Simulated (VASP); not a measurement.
# ReRu3 (Pm-3m) in VASP: single point with PBE

Aim: the single point of ReRu3 with PBE.

Program: VASP 6.6.1. These are calculated values, not measurements. Logs are shortened: lines on timing, memory, paths and dates and some standing lists are left out, and cuts for length are marked.

## 1. The cell of the first run

The structure is cubic, space group Pm-3m (No. 221). The conventional cell has a = 3.730 Å, b = 3.730 Å, c = 3.730 Å, α = 90.00°, β = 90.00°, γ = 90.00°. Within 3.5 Å of Re (site symmetry m-3m) lie 12 Ru at 2.64 Å. Within 3.5 Å of Ru (site symmetry 4/mmm) lie 4 Re at 2.64 Å and 8 Ru at 2.64 Å. Within 3.5 Å of Ru (site symmetry 4/mmm) lie 4 Re at 2.64 Å and 8 Ru at 2.64 Å.

## 2. Single point, PBE

INCAR reads:

```
ALGO = Normal
EDIFF = 1E-6
ENCUT = 600
GGA = PE
GGA_COMPAT = False
ISIF = 2
ISMEAR = -1
LASPH = True
LCHARG = False
LREAL = False
LWAVE = False
NBANDS = 59
NELM = 120
PREC = Accurate
SIGMA = 0.1
```

KPOINTS reads:

```
k-points
0
Gamma
  9 5 9
```

POSCAR reads:

```
ReRu3
1.0
    3.7304159600      0.0000000000      0.0000000000
    0.0000000000      7.4608319200      0.0000000000
    0.0000000000      0.0000000000      3.7304159600
Re Ru
2 6
Direct
    0.0000000000      0.0000000000      0.0000000000
    0.0000000000      0.5000000000      0.0000000000
    0.0000000000      0.2500000000      0.5000000000
    0.0000000000      0.7500000000      0.5000000000
    0.5000000000      0.0000000000      0.5000000000
    0.5000000000      0.5000000000      0.5000000000
    0.5000000000      0.2500000000      0.0000000000
    0.5000000000      0.7500000000      0.0000000000
```

Potentials or basis: VASP PAW PBE potentials, release 64 (Re, Ru_pv).

Launch:

```bash
> cat potpaw_PBE.64/Re/POTCAR potpaw_PBE.64/Ru_pv/POTCAR > POTCAR
> mpirun -np 1 vasp_std > vasp.out
```

OUTCAR:

```text
EDIFF = 1E-6
   ENCUT = 600
   GGA = PE
   ISIF = 2
   ISMEAR = -1
   LASPH = True
   LREAL = False
   NELM = 120
   PREC = Accurate

 ion  position               nearest neighbor table
   1  0.000  0.000  0.000-   3 2.64   4 2.64   5 2.64   7 2.64   8 2.64   3 2.64   4 2.64   5 2.64
                             5 2.64   7 2.64   8 2.64   5 2.64
   2  0.000  0.500  0.000-   3 2.64   4 2.64   6 2.64   7 2.64   8 2.64   3 2.64   4 2.64   6 2.64
                             6 2.64   7 2.64   8 2.64   6 2.64
   3  0.000  0.250  0.500-   1 2.64   2 2.64   5 2.64   6 2.64   7 2.64   1 2.64   2 2.64   7 2.64
                             5 2.64   6 2.64   7 2.64   7 2.64
   4  0.000  0.750  0.500-   1 2.64   2 2.64   5 2.64   6 2.64   8 2.64   1 2.64   2 2.64   8 2.64
                             5 2.64   6 2.64   8 2.64   8 2.64
   5  0.500  0.000  0.500-   1 2.64   3 2.64   4 2.64   7 2.64   8 2.64   1 2.64   7 2.64   8 2.64
                             1 2.64   3 2.64   4 2.64   1 2.64
   6  0.500  0.500  0.500-   2 2.64   3 2.64   4 2.64   7 2.64   8 2.64   2 2.64   7 2.64   8 2.64
                             2 2.64   3 2.64   4 2.64   2 2.64
   7  0.500  0.250  0.000-   1 2.64   2 2.64   3 2.64   5 2.64   6 2.64   3 2.64   5 2.64   6 2.64
                             1 2.64   2 2.64   3 2.64   3 2.64
   8  0.500  0.750  0.000-   1 2.64   2 2.64   4 2.64   5 2.64   6 2.64   4 2.64   5 2.64   6 2.64
                             1 2.64   2 2.64   4 2.64   4 2.64

  LATTYP: Found a simple tetragonal cell.
 ALAT       =     3.7304159600
 C/A-ratio  =     2.0000000000

  Lattice vectors:

 A1 = (  -3.7304159600,   0.0000000000,   0.0000000000)
 A2 = (   0.0000000000,   0.0000000000,   3.7304159600)
 A3 = (   0.0000000000,   7.4608319200,   0.0000000000)

Analysis of symmetry for initial positions (statically):
=====================================================================
 Subroutine PRICEL returns following result:

  LATTYP: Found a simple cubic cell.
 ALAT       =     3.7304159600

  Lattice vectors:

 A1 = (   3.7304159600,   0.0000000000,   0.0000000000)
 A2 = (   0.0000000000,   3.7304159600,   0.0000000000)
 A3 = (   0.0000000000,   0.0000000000,   3.7304159600)

   2 primitive cells build up your supercell.

 Routine SETGRP: Setting up the symmetry group for a
 simple tetragonal supercell.

 Subroutine GETGRP returns: Found 16 space group operations
 (whereof 16 operations were pure point group operations)
 out of a pool of 16 trial point group operations.

The static configuration has the point symmetry D_4h.

Analysis of symmetry for dynamics (positions and initial velocities):
=====================================================================
 Subroutine PRICEL returns following result:

  LATTYP: Found a simple cubic cell.
 ALAT       =     3.7304159600

  Lattice vectors:

 A1 = (   3.7304159600,   0.0000000000,   0.0000000000)
 A2 = (   0.0000000000,   3.7304159600,   0.0000000000)
 A3 = (   0.0000000000,   0.0000000000,   3.7304159600)

   2 primitive cells build up your supercell.

 Routine SETGRP: Setting up the symmetry group for a
 simple tetragonal supercell.

 Subroutine GETGRP returns: Found 16 space group operations
 (whereof 16 operations were pure point group operations)
 out of a pool of 16 trial point group operations.

The dynamic configuration has the point symmetry D_4h.

 Subroutine INISYM returns: Found 16 space group operations
 (whereof 16 operations are pure point group operations),
 and found     2 'primitive' translations

----------------------------------------------------------------------------------------

                                     Primitive cell

  volume of cell :      51.9125

  direct lattice vectors                    reciprocal lattice vectors
     3.730415960  0.000000000  0.000000000     0.268066621  0.000000000  0.000000000
     0.000000000  3.730415960  0.000000000     0.000000000  0.268066621  0.000000000
     0.000000000  0.000000000  3.730415960     0.000000000  0.000000000  0.268066621

  length of vectors
     3.730415960  3.730415960  3.730415960     0.268066621  0.268066621  0.268066621

  position of ions in fractional coordinates (direct lattice)
     0.000000000  0.000000000  0.000000000
     0.000000000  0.500000000  0.500000000
     0.500000000  0.000000000  0.500000000
     0.500000000  0.500000000  0.000000000

  ion indices of the primitive-cell ions
   primitive index   ion index
                 1           1
                 2           3
                 3           5
                 4           7

----------------------------------------------------------------------------------------

 KPOINTS: k-points

Automatic generation of k-mesh.
 Grid dimensions read from file:
 generate k-points for:    9    5    9

 Generating k-lattice:

  Cartesian coordinates                     Fractional coordinates (reciprocal lattice)
     0.029785180  0.000000000  0.000000000     0.111111111  0.000000000  0.000000000
     0.000000000  0.026806662  0.000000000     0.000000000  0.200000000  0.000000000
     0.000000000  0.000000000  0.029785180     0.000000000  0.000000000  0.111111111

  Length of vectors
     0.029785180  0.026806662  0.029785180

  Shift w.r.t. Gamma in fractional coordinates (k-lattice)
     0.000000000  0.000000000  0.000000000

 Subroutine IBZKPT returns following result:
 ===========================================

 Found     45 irreducible k-points:

 Following reciprocal coordinates:
            Coordinates               Weight
  0.000000  0.000000  0.000000      1.000000
  0.111111  0.000000  0.000000      4.000000
  0.222222  0.000000  0.000000      4.000000
  0.333333  0.000000  0.000000      4.000000
  0.444444  0.000000  0.000000      4.000000
  0.000000  0.200000  0.000000      2.000000
[... 16 lines left out ...]
  0.444444  0.200000  0.111111     16.000000
  0.111111  0.400000  0.111111      8.000000
 [... further k-points ...]
   k-points           NKPTS =     45   k-points in BZ     NKDIM =     45   number of bands    NBANDS=     59
   number of dos      NEDOS =    301   number of ions     NIONS =      8
   total plane-waves  NPLWV =  54000
   dimension x,y,z NGX =    30 NGY =   60 NGZ =   30
   dimension x,y,z NGXF=    60 NGYF=  120 NGZF=   60
   ions per type =               2   6
   NGX,Y,Z   is equivalent  to a cutoff of  13.37, 13.37, 13.37 a.u.
   NGXF,Y,Z  is equivalent  to a cutoff of  26.74, 26.74, 26.74 a.u.
 SYSTEM =  unknown system
   PREC   = accura    normal or accurate (medium, high low for compatibility)
   ISTART =      0    job   : 0-new  1-cont  2-samecut
   ICHARG =      2    charge: 1-file 2-atom 10-const
   ISPIN  =      1    spin polarized calculation?
   LNONCOLLINEAR =      F non collinear calculations
   LSORBIT =      F    spin-orbit coupling
   LASPH  =      T    aspherical Exc in radial PAW
   ENCUT  =  600.0 eV  44.10 Ry    6.64 a.u.   7.45 14.90  7.45*2*pi/ulx,y,z
   NELM   =    120;   NELMIN=  2; NELMDL= -5     # of ELM steps
   EDIFF  = 0.1E-05   stopping-criterion for ELM
   LREAL  =      F    real-space projection
   EDIFFG = 0.1E-04   stopping-criterion for IOM
   NSW    =      0    number of steps for IOM
   IBRION =     -1    ionic relax: 0-MD 1-quasi-New 2-CG
   NFREE  =      0    steps in history (QN), initial steepest desc. (CG)
   ISIF   =      2    stress and relaxation
   ISYM   =      2    0-nonsym 1-usesym 2-fastsym
   POTIM  = 0.5000    time-step for ionic-motion
   TEBEG  =    0.0;   TEEND  =   0.0 temperature during run
   PSTRESS=    0.0 pullay stress
   NELECT =      98.0000    total number of electrons
   NUPDOWN=      -1.0000    fix difference up-down
   EMIN   =  10.00;   EMAX   =-10.00  energy-range for DOS
   EFERMI =   0.00;   METHOD = LEGACY
   ISMEAR =    -1;   SIGMA  =   0.10  broadening in eV -4-tet -1-fermi 0-gaus
   EFERMI_NEDOS =   21; number of points for ismear=-14 and -15
   IALGO  =     38    algorithm
   IMIX   =      4    mixing-type and parameters
     AMIX     =   0.40;   BMIX     =  1.00
     AMIX_MAG =   1.60;   BMIX_MAG =  1.00
  volume/ion in A,a.u.               =      12.98        87.58
  Fermi-wavevector in a.u.,A,eV,Ry     =   1.605892  3.034695 35.087905  2.578888
  Thomas-Fermi vector in A             =   2.702166
   LORBIT       =      0    0 simple, 1 ext, 2 COOP (PROOUT), +10 PAW based schemes
   GGA     = PE    functional components
   LHFCALC =     F    Hartree Fock is set to
   AEXX    =    0.0000 exact exchange contribution
   IVDW    =     0    specifies the selected vdW correction
   LEPSILON=     F    determine dielectric tensor
   LRPA    =     F    only Hartree local field effects (RPA)
 non-spin polarized calculation
  energy-cutoff  :      600.00
  volume of cell :      103.82
 maximum number of plane-waves:      3514
 NGX is ok and might be reduce to    30
   NGX = 15   NGY = 29   NGZ = 15

 number of electron      97.9999962 magnetization

 Free energy of the ion-electron system (eV)
  ---------------------------------------------------
  ext. energy  EPLUGINS =         0.00000000
  ---------------------------------------------------
  free energy    TOTEN  =       -79.13321476 eV

  energy without entropy =      -78.88901603  energy(sigma->0) =      -79.01111540

 E-fermi :  12.7174     XC(G=0): -14.4179

 val. band max:       12.7031933042   @ k =   0.4444   0.2000   0.4444
 cond. band min:      12.7211666893   @ k =   0.4444   0.2000   0.1111
 fundamental gap:      0.0179733851
 Fermi energy:        12.7173952979

 k-point     1 :       0.0000    0.0000    0.0000
  band No.  band energies     occupation
      1     -30.6554      2.00000
      2     -30.6539      2.00000
      3     -30.6539      2.00000
      4     -30.5091      2.00000
      5     -30.5091      2.00000
      6     -30.3351      2.00000
[... 51 lines left out ...]
     58      16.3819      0.00000
     59      16.4551      0.00000

 k-point     2 :       0.1111    0.0000    0.0000
  band No.  band energies     occupation
      1     -30.6420      2.00000
      2     -30.6405      2.00000
      3     -30.6330      2.00000
      4     -30.5158      2.00000
      5     -30.4918      2.00000
      6     -30.3975      2.00000
[... 1353 lines left out ...]
     58      14.5108      0.00000
     59      14.8092      0.00000

 k-point    24 :       0.1111    0.4000    0.1111
  band No.  band energies     occupation
      1     -30.6663      2.00000
      2     -30.6368      2.00000
      3     -30.5521      2.00000
      4     -30.5177      2.00000
      5     -30.5099      2.00000
      6     -30.4488      2.00000
[... 51 lines left out ...]
     58      15.5891      0.00000
     59      15.6530      0.00000

 [... further k-points ...]
[... 5 lines left out ...]
  --------------------------------------------------------------------------------------
  -------------------------------------------------------------------------------------
  Total       21.2615215     21.1285457     21.2615215      0.0000000     -0.0000000      0.0000000
  in kB      328.0976687    326.0456496    328.0976687      0.0000000     -0.0000000      0.0000000
  external PRESSURE =     327.4136623 kB  Pullay stress =       0.0000000 kB

 VOLUME and BASIS-vectors are now :
 -----------------------------------------------------------------------------
  energy-cutoff  :      600.00
  volume of cell :      103.82
      direct lattice vectors                 reciprocal lattice vectors
     3.730415960  0.000000000  0.000000000     0.268066621  0.000000000  0.000000000
     0.000000000  7.460831920  0.000000000     0.000000000  0.134033310  0.000000000
     0.000000000  0.000000000  3.730415960     0.000000000  0.000000000  0.268066621

 POSITION                                       TOTAL-FORCE (eV/Angst)
 -----------------------------------------------------------------------------------
      0.00000      0.00000      0.00000        -0.000000     -0.000000     -0.000000
      0.00000      3.73042      0.00000         0.000000     -0.000000     -0.000000
      0.00000      1.86521      1.86521         0.000000     -0.000000      0.000000
      0.00000      5.59562      1.86521         0.000000     -0.000000      0.000000
      1.86521      0.00000      1.86521        -0.000000     -0.000000     -0.000000
      1.86521      3.73042      1.86521        -0.000000      0.000000     -0.000000
      1.86521      1.86521      0.00000         0.000000     -0.000000     -0.000000
      1.86521      5.59562      0.00000         0.000000     -0.000000     -0.000000
 -----------------------------------------------------------------------------------
    total drift:                                0.000000      0.000000     -0.000000

  FREE ENERGIE OF THE ION-ELECTRON SYSTEM (eV)
  ---------------------------------------------------
  free  energy   TOTEN  =       -79.1332147635 eV

  energy  without entropy=      -78.8890160340  energy(sigma->0) =      -79.01111540
```

Run time: 7 min. Hardware: 1 thread of Intel Xeon 8481C, shared host; peak memory 0.4 GiB.

What came out:

```
Free energy            : -79.1332 eV
Pressure               : 32.7 GPa
Band gap on the k mesh : zero (bands 49 and 50 overlap by 2.46 eV)
```

Levels at points of the mesh, in eV from the Fermi level:
| k point | band 46 | band 47 | band 48 | band 49 | band 50 | band 51 | band 52 | band 53 |
| --- | --- | --- | --- | --- | --- | --- | --- | --- |
| (0.00, 0.00, 0.00) | -0.04 | 0.06 | 0.07 | 0.75 | 1.62 | 1.78 | 2.43 | 2.43 |

Caveat: the cell stands under pressure; spin-orbit coupling is left out, which moves the levels of the heavy elements.
